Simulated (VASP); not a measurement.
# OsO (P6/mmm) in VASP: reference runs

Aim: a first look at OsO with PBE, on the cell as given.

All numbers are computed with VASP 6.6.1; they aren't measurements. Logs are shortened: lines on timing, memory, paths and dates and some standing lists are left out, and cuts for length are marked.

## (1) The structure

The structure is hexagonal, space group P6/mmm (No. 191). Conventional cell: a = 3.321 Å, b = 3.321 Å, c = 4.659 Å, α = 90.00°, β = 90.00°, γ = 120.00°. Os (site symmetry 6/mmm) is surrounded by 2 O at 2.33 Å. Around O (site symmetry 6/mmm) lie 2 Os at 2.33 Å.

The cell was built by a generator and needn't be a form met in nature.

## (2) Single point, PBE

INCAR reads:

```
SYSTEM = OsO
PREC = Accurate
ENCUT = 520
EDIFF = 1E-7
ISMEAR = -1
SIGMA = 0.05
LREAL = .False.
LASPH = .True.
NELM = 60
ALGO = Normal
ISIF = 2
LWAVE = .False.
LCHARG = .False.
GGA = PE
NBANDS = 14
```

KPOINTS reads:

```
regular mesh
0
Gamma
  9 9 6
  0 0 0
```

POSCAR reads:

```
OsO
1.0
    3.3211167600      0.0000000000      0.0000000000
   -1.6605583800      2.8761714800      0.0000000000
    0.0000000000      0.0000000000      4.6590329000
Os O
1 1
Direct
    0.0000000000      0.0000000000      0.5000000000
    0.0000000000      0.0000000000      0.0000000000
```

Potentials or basis: VASP PAW PBE potentials, release 64 (Os, O).

On the command line:

```bash
cat potpaw_PBE.64/Os/POTCAR potpaw_PBE.64/O/POTCAR > POTCAR
mpirun -np 1 vasp_std > vasp.out
```

OUTCAR:

```text
SYSTEM = OsO
   PREC = Accurate
   ENCUT = 520
   EDIFF = 1E-7
   ISMEAR = -1
   LREAL = .False.
   LASPH = .True.
   NELM = 60
   ISIF = 2
   GGA = PE

 ion  position               nearest neighbor table
   1  0.000  0.000  0.500-   2 2.33   2 2.33
   2  0.000  0.000  0.000-   1 2.33   1 2.33

  LATTYP: Found a hexagonal cell.
 ALAT       =     3.3211167600
 C/A-ratio  =     1.4028512807

  Lattice vectors:

 A1 = (   3.3211167600,   0.0000000000,   0.0000000000)
 A2 = (  -1.6605583800,   2.8761714800,   0.0000000000)
 A3 = (   0.0000000000,   0.0000000000,   4.6590329000)

Analysis of symmetry for initial positions (statically):
=====================================================================
 Subroutine PRICEL returns:
 Original cell was already a primitive cell.

 Routine SETGRP: Setting up the symmetry group for a
 hexagonal supercell.

 Subroutine GETGRP returns: Found 24 space group operations
 (whereof 24 operations were pure point group operations)
 out of a pool of 24 trial point group operations.

The static configuration has the point symmetry D_6h.

Analysis of symmetry for dynamics (positions and initial velocities):
=====================================================================
 Subroutine PRICEL returns:
 Original cell was already a primitive cell.

 Routine SETGRP: Setting up the symmetry group for a
 hexagonal supercell.

 Subroutine GETGRP returns: Found 24 space group operations
 (whereof 24 operations were pure point group operations)
 out of a pool of 24 trial point group operations.

The dynamic configuration has the point symmetry D_6h.

 Subroutine INISYM returns: Found 24 space group operations
 (whereof 24 operations are pure point group operations),
 and found     1 'primitive' translations

----------------------------------------------------------------------------------------

                                     Primitive cell

  volume of cell :      44.5036

  direct lattice vectors                    reciprocal lattice vectors
     3.321116760  0.000000000  0.000000000     0.301103536  0.173842208  0.000000000
    -1.660558380  2.876171480  0.000000000     0.000000000  0.347684416  0.000000000
     0.000000000  0.000000000  4.659032900     0.000000000  0.000000000  0.214636819

  length of vectors
     3.321116760  3.321116757  4.659032900     0.347684415  0.347684416  0.214636819

  position of ions in fractional coordinates (direct lattice)
     0.000000000  0.000000000  0.500000000
     0.000000000  0.000000000  0.000000000

  ion indices of the primitive-cell ions
   primitive index   ion index
[... 81 lines left out ...]
   ISYM   =      2    0-nonsym 1-usesym 2-fastsym
   POTIM  = 0.5000    time-step for ionic-motion
   TEBEG  =    0.0;   TEEND  =   0.0 temperature during run
   PSTRESS=    0.0 pullay stress
   NELECT =      14.0000    total number of electrons
   NUPDOWN=      -1.0000    fix difference up-down
   EMIN   =  10.00;   EMAX   =-10.00  energy-range for DOS
   EFERMI =   0.00;   METHOD = LEGACY
   ISMEAR =    -1;   SIGMA  =   0.05  broadening in eV -4-tet -1-fermi 0-gaus
   EFERMI_NEDOS =   21; number of points for ismear=-14 and -15
   IALGO  =     38    algorithm
   IMIX   =      4    mixing-type and parameters
     AMIX     =   0.40;   BMIX     =  1.00
     AMIX_MAG =   1.60;   BMIX_MAG =  1.00
  volume/ion in A,a.u.               =      22.25       150.16
  Fermi-wavevector in a.u.,A,eV,Ry     =   1.113404  2.104028 16.866701  1.239668
  Thomas-Fermi vector in A             =   2.249988
   LORBIT       =      0    0 simple, 1 ext, 2 COOP (PROOUT), +10 PAW based schemes
   GGA     = PE    functional components
[... 5 lines left out ...]
 non-spin polarized calculation
  energy-cutoff  :      520.00
  volume of cell :       44.50
 maximum number of plane-waves:      1241
 NGX is ok and might be reduce to    28
   NGX = 13   NGY = 13   NGZ = 17

 number of electron      14.0000003 magnetization

 Free energy of the ion-electron system (eV)
  ---------------------------------------------------
  ext. energy  EPLUGINS =         0.00000000
  ---------------------------------------------------
  free energy    TOTEN  =       -12.04329275 eV

  energy without entropy =      -12.01275281  energy(sigma->0) =      -12.02802278

 E-fermi :  -0.0184     XC(G=0):  -9.3269

 val. band max:       -0.0318130002   @ k =   0.4444   0.0000   0.1667
 cond. band min:       0.0048043293   @ k =   0.2222   0.1111   0.1667
 fundamental gap:      0.0366173295
 Fermi energy:        -0.0184405205

 k-point     1 :       0.0000    0.0000    0.0000
  band No.  band energies     occupation
      1     -16.7950      2.00000
      2      -3.9524      2.00000
      3      -3.0164      2.00000
      4      -0.9764      2.00000
      5      -0.9764      2.00000
      6      -0.8289      2.00000
      7      -0.8289      2.00000
      8      -0.1599      1.88850
      9      -0.1599      1.88850
     10       0.3859      0.00062
     11       7.5630      0.00000
     12      10.4594      0.00000
     13      14.4690      0.00000
     14      17.8717      0.00000
[... 377 lines left out ...]
      1     -16.4979      2.00000
      2      -3.2807      2.00000
      3      -2.2947      2.00000
      4      -2.2947      2.00000
      5      -1.0666      2.00000
      6      -1.0666      2.00000
      7      -0.4260      1.99942
      8      -0.4260      1.99942
      9       0.8056      0.00000
     10       4.5049      0.00000
     11       6.5307      0.00000
     12       6.5307      0.00000
     13      13.1985      0.00000
     14      13.1985      0.00000

 [... further k-points ...]

------------------------ aborting loop because EDIFF is reached ----------------------------------------

  FORCE on cell =-STRESS in cart. coord.  units (eV):
  Direction    XX          YY          ZZ          XY          YZ          ZX
  --------------------------------------------------------------------------------------
  -------------------------------------------------------------------------------------
  Total       -6.0297035     -6.0297035    -21.3389265     -0.0000000      0.0000000      0.0000000
  in kB     -217.0760164   -217.0760159   -768.2250296     -0.0000000      0.0000000      0.0000000
  external PRESSURE =    -400.7923540 kB  Pullay stress =       0.0000000 kB

 VOLUME and BASIS-vectors are now :
 -----------------------------------------------------------------------------
  energy-cutoff  :      520.00
  volume of cell :       44.50
      direct lattice vectors                 reciprocal lattice vectors
     3.321116760  0.000000000  0.000000000     0.301103536  0.173842208  0.000000000
    -1.660558380  2.876171480  0.000000000     0.000000000  0.347684416  0.000000000
     0.000000000  0.000000000  4.659032900     0.000000000  0.000000000  0.214636819

 POSITION                                       TOTAL-FORCE (eV/Angst)
 -----------------------------------------------------------------------------------
      0.00000      0.00000      2.32952        -0.000000      0.000000      0.000000
      0.00000      0.00000      0.00000         0.000000      0.000000      0.000000
 -----------------------------------------------------------------------------------
    total drift:                               -0.000000     -0.000000      0.000000

  FREE ENERGIE OF THE ION-ELECTRON SYSTEM (eV)
  ---------------------------------------------------
  free  energy   TOTEN  =       -12.0432927521 eV

  energy  without entropy=      -12.0127528059  energy(sigma->0) =      -12.02802278
```

OSZICAR:

```text
N       E                     dE             d eps       ncg     rms          rms(c)
DAV:   1     0.554896813587E+02    0.55490E+02   -0.58959E+03  1344   0.869E+02
DAV:   2    -0.119780105861E+02   -0.67468E+02   -0.58918E+02  1518   0.207E+02
DAV:   3    -0.163834525111E+02   -0.44054E+01   -0.42683E+01  1620   0.468E+01
DAV:   4    -0.164129734795E+02   -0.29521E-01   -0.29491E-01  1542   0.464E+00
DAV:   5    -0.164131553273E+02   -0.18185E-03   -0.18183E-03  1674   0.336E-01    0.132E+01
DAV:   6    -0.207872079740E+02   -0.43741E+01   -0.75215E+01  1724   0.373E+01    0.276E+01
DAV:   7    -0.127394732588E+02    0.80477E+01   -0.38316E+01  1868   0.245E+01    0.579E+00
DAV:   8    -0.120698897854E+02    0.66958E+00   -0.22139E+00  1598   0.852E+00    0.108E+00
DAV:   9    -0.120439974641E+02    0.25892E-01   -0.12808E-01  1484   0.220E+00    0.345E-01
DAV:  10    -0.120435528670E+02    0.44460E-03   -0.37098E-03  1554   0.530E-01    0.232E-01
DAV:  11    -0.120438677825E+02   -0.31492E-03   -0.12038E-02  1598   0.432E-01    0.234E-01
DAV:  12    -0.120433199040E+02    0.54788E-03   -0.24157E-03  1820   0.261E-01    0.363E-02
DAV:  13    -0.120433012845E+02    0.18619E-04   -0.22839E-04  1576   0.747E-02    0.210E-02
DAV:  14    -0.120432914740E+02    0.98104E-05   -0.27176E-05  1570   0.294E-02    0.387E-03
DAV:  15    -0.120432926824E+02   -0.12083E-05   -0.10527E-06  1446   0.749E-03    0.775E-04
DAV:  16    -0.120432927521E+02   -0.69696E-07   -0.72590E-08  1212   0.228E-03
   1 F= -.12043293E+02 E0= -.12028023E+02  d E =-.305399E-01
```

Wall time 20 s (1 thread of Intel Xeon 6975P-C (Granite Rapids), shared host); peak memory 0.19 GiB.

What came out:

```yaml
Free_energy: -12.0433 eV
Pressure: -40.1 GPa
Band_gap_on_the_k_mesh: none (metal or under the smearing width)
```

Levels at points of the mesh, in eV from the Fermi level:
```tsv
k point	band 5	band 6	band 7	band 8	band 9	band 10
(0.00, 0.00, 0.00)	-0.96	-0.81	-0.81	-0.14	-0.14	0.40
(0.00, 0.00, 0.50)	-1.56	-0.95	-0.95	0.84	0.84	4.39
```

Caveat: the pressure on the cell as given is tens of GPa. Spin-orbit coupling is left out, which matters for the levels of Os.
